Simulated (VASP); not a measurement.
Energy against volume of NbC (rock salt). Calculation: optB88-vdW, VASP's PBE PAW potentials (set 64) (plane waves; VASP). Run with 520 eV cut-off, 14×14×14 Γ-centred mesh, first-order Methfessel-Paxton smearing of 0.10 eV, potentials Nb_sv C.

```
V (Å³/atom)  E (eV/atom)
-----------  -----------
10.639          -8.20626
10.978          -8.23874
11.318          -8.24894
11.657          -8.24011
```

Fit these four points and predict the energy of the run at 11.997 Å³/atom.

A cubic in V^(−2/3), the third-order Birch-Murnaghan form, passes through the four points with V0 = 11.32 Å³/atom and B0 = 298 GPa, and gives -8.2150 eV/atom there. The run gave -8.2150 eV/atom, +0.0 meV/atom from the fit; all five points give B0 = 298 GPa.

The compound is NbC in the rock salt structure. It was relaxed first.
